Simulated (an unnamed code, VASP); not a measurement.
# NiTe2 (1T-NiTe2 bilayer, AA) in two plane-wave programs, part 2 of 2

Aim: how closely do two programs agree when they are given the same cell, functional and k mesh? The structure shown is the start of the unnamed-code relaxation below; VASP solves that cell, so the two are compared at the walk's first step.

VASP 6.6.1 and the unnamed code.

So far: The structure; the unnamed code: relaxation, PBE with D3(BJ); VASP: single point, PBE with D3(BJ), start cell.

## Step 3: VASP: single point, PBE with D3(BJ), start cell (continued)

Level of this step: PBE with D3(BJ), no spin polarisation; plane waves and PAW (Te, Ni) (VASP).

Numbers of over 12 decimals in the logs are rounded to 6 here.

OUTCAR, selected parts (step 3):

```text
ion  position               nearest neighbor table
   1  0.667  0.333  0.413-   5 2.52   5 2.52   5 2.52   2 3.32   2 3.32   2 3.32
   2  0.333  0.667  0.465-   5 2.52   5 2.52   5 2.52   1 3.32   1 3.32   1 3.32
   3  0.667  0.333  0.535-   6 2.52   6 2.52   6 2.52   4 3.32   4 3.32   4 3.32
   4  0.333  0.667  0.587-   6 2.52   6 2.52   6 2.52   3 3.32   3 3.32   3 3.32
   5  0.000  0.000  0.439-   2 2.52   1 2.52   2 2.52   1 2.52   1 2.52   2 2.52
   6  0.000  0.000  0.561-   3 2.52   3 2.52   3 2.52   4 2.52   4 2.52   4 2.52

  LATTYP: Found a hexagonal cell.
 ALAT       =     3.7800000000
 C/A-ratio  =    12.5946886243

 Subroutine GETGRP returns: Found 12 space group operations
 (whereof 12 operations were pure point group operations)

The static configuration has the point symmetry D_3d.

 Found     19 irreducible k-points:

   k-points           NKPTS =     19   k-points in BZ     NKDIM =     19   number of bands    NBANDS=     28

   dimension x,y,z NGX =    28 NGY =   28 NGZ =  360
   dimension x,y,z NGXF=    56 NGYF=   56 NGZF=  720

   ENCUT  =  520.0 eV  38.22 Ry    6.18 a.u.   7.03  7.03 88.52*2*pi/ulx,y,z

   NELECT =      44.0000    total number of electrons

 k-points in reciprocal lattice and weights: Automatic mesh
   0.00000000  0.00000000  0.00000000       0.007
   0.08333333 -0.00000000  0.00000000       0.042
   0.16666667  0.00000000  0.00000000       0.042
   0.25000000  0.00000000  0.00000000       0.042
   0.33333333  0.00000000  0.00000000       0.042
   0.41666667  0.00000000  0.00000000       0.042
   0.50000000  0.00000000  0.00000000       0.021
   0.08333333  0.08333333  0.00000000       0.042
   0.16666667  0.08333333  0.00000000       0.083
[...]
0.33333333  0.25000000  0.00000000       0.083
   0.33333333  0.33333333  0.00000000       0.014

 dipolmoment           0.000000      0.000000     -0.000007 electrons x Angstroem

 average (electrostatic) potential at core
       1 -96.3951       2 -96.5362       3 -96.5363       4 -96.3952       5 -93.5237
       6 -93.5238

 E-fermi :  -1.3586

 k-point     1 :       0.0000    0.0000    0.0000
  band No.  band energies     occupation
    ...
     13      -4.0214      2.00000
     14      -4.0214      2.00000
     15      -3.3690      2.00000
     16      -3.0559      2.00000
     17      -2.4330      2.00000
     18      -1.2996      0.47032
     19      -1.2996      0.47032
     20      -1.2141      0.10532
     21      -1.2141      0.10532
     22      -0.9834      0.00110
    ...

 k-point     2 :       0.0833   -0.0000    0.0000
  band No.  band energies     occupation
    ...
     17      -2.3475      2.00000
     18      -1.8453      1.99988
     19      -1.7628      1.99938
     20      -1.5439      1.95211
     21      -1.4405      1.67469
     22      -0.8897      0.00017
     23      -0.4079      0.00000
     24      -0.2123      0.00000
     25       0.0151      0.00000
     26       0.1609      0.00000
    ...

 k-point     3 :       0.1667    0.0000    0.0000
  band No.  band energies     occupation
    ...
     17      -2.7897      2.00000
     18      -2.5644      2.00000
     19      -2.0700      2.00000
     20      -1.9573      1.99999
     21      -1.9244      1.99998
     22      -1.3010      0.48025
     23      -1.0215      0.00236
     24      -0.5679      0.00000
     25       0.0135      0.00000
     26       0.2271      0.00000
    ...

 Edisp (eV)   -2.31085

  Total       3.13795     3.13795     2.95822    -0.00000     0.00000    -0.00000
  in kB       8.53421     8.53421     8.04541    -0.00000     0.00000    -0.00000
  external pressure =        8.37 kB  Pullay stress =        0.00 kB

  energy-cutoff  :      520.00
  volume of cell :      589.11
      direct lattice vectors                 reciprocal lattice vectors
     3.780000000  0.000000000  0.000000000     0.264550265  0.152738168  0.000000000
    -1.890000000  3.273576000  0.000000000     0.000000000  0.305476335  0.000000000
     0.000000000  0.000000000 47.607923000     0.000000000  0.000000000  0.021004907

 POSITION                                       TOTAL-FORCE (eV/Angst)
 -----------------------------------------------------------------------------------
      1.89000      1.09119     19.65000        -0.000000      0.000000     -0.958987
     -0.00000      2.18238     22.15396        -0.000000     -0.000000      1.072077
      1.89000      1.09119     25.45396        -0.000000      0.000000     -1.072077
     -0.00000      2.18238     27.95792         0.000000      0.000000      0.958987
      0.00000      0.00000     20.90198         0.000000     -0.000000      0.252524
      0.00000      0.00000     26.70594        -0.000000      0.000000     -0.252524
 -----------------------------------------------------------------------------------
    total drift:                               -0.000000      0.000000     -0.000706

  FREE ENERGIE OF THE ION-ELECTRON SYSTEM (eV)
  ---------------------------------------------------
  free  energy   TOTEN  =       -26.6820059095 eV

  energy  without entropy=      -26.6522301116  energy(sigma->0) =      -26.66711801

 vacuum level on the upper side and lower side of the slab         2.926         2.926

 total charge
# of ion       s       p       d       tot
------------------------------------------
    1        1.392   1.918   0.062   3.372
    2        1.402   1.892   0.066   3.360
    3        1.402   1.892   0.066   3.360
    4        1.392   1.918   0.062   3.372
    5        0.470   0.595   8.418   9.482
    6        0.470   0.595   8.418   9.482
--------------------------------------------------
tot          6.527   8.809  17.093  32.429

[... 3 further parts left out ...]
```

This run has no spin polarisation, so a moment on Ni, if there is one, isn't seen.

## Step 4: Differences

Known differences besides the potentials themselves: the unnamed code cuts the interaction across the vacuum, VASP repeats the sheet with a dipole correction (LDIPOL); the data sets hold 100 valence electrons in the unnamed code (on its default PAW (the set named soft_2) files) and 44 in VASP; the cutoff is 420 eV in the unnamed code and 520 eV in VASP. Total energies have different zeros and are not compared.

Forces (eV/Å; atoms numbered as in POSCAR):

| atom | unnamed code x, y, z | VASP x, y, z |
| --- | --- | --- |
| Te1 | 0.000, 0.000, -0.964 | 0.000, 0.000, -0.959 |
| Te2 | 0.000, 0.000, 1.071 | 0.000, 0.000, 1.072 |
| Te3 | 0.000, 0.000, -1.071 | 0.000, 0.000, -1.072 |
| Te4 | 0.000, 0.000, 0.964 | 0.000, 0.000, 0.959 |
| Ni5 | 0.000, 0.000, 0.253 | 0.000, 0.000, 0.253 |
| Ni6 | 0.000, 0.000, -0.253 | 0.000, 0.000, -0.253 |

The forces differ by 1.9 meV/Å r.m.s., which is 0.4 % of the r.m.s. force of 0.487 eV/Å (both taken over all components). Where the cell holds vacuum, a pressure given here is an average over it and none of the material.

## Step 5: Summary of results

| Quantity | Value |
| --- | --- |
| r.m.s. force difference (single point, PBE with D3(BJ), start cell) | 0.39 % of the r.m.s. force |

**Reading.** The r.m.s. force difference is 0.39 % of the r.m.s. force (single point, PBE with D3(BJ), start cell), within the 3 % picked in this series as the mark of a large difference. The data sets hold unlike numbers of valence electrons (100 in the unnamed code and 44 in VASP), so part of the differences may come from the potentials. How closely two codes agree says nothing of how well the functional describes the real material.

What the underlying runs cost (NiTe2, 6 atoms, k-mesh 12×12×1), on shared hosts:

| program | run | level | cutoff | hardware | wall time |
| --- | --- | --- | --- | --- | --- |
| VASP | SCF | PBE+D3(BJ) | 520 eV | 2 MPI ranks of Intel Xeon Platinum 8488C (Sapphire Rapids) | not given |
| unnamed code | cell relaxation | PBE-D3(BJ) | 420 eV | 4 threads of Arm Neoverse V1 | 98 s |

[Lines on the potential files, build, host, timing and source positions are cut from VASP's logs without a mark.]

[Logs are printed without paths, hosts, clocks, repeated set-up lines and the standing remarks that a program may print on its own settings, such as how far it seeks lower states.]

[Hosts, paths, dates, database ids (printed as entryN), source tags and the programs' standing remarks are cut or masked in the printed files.]

[VASP runs that did not converge can be left out without a line of their own.]
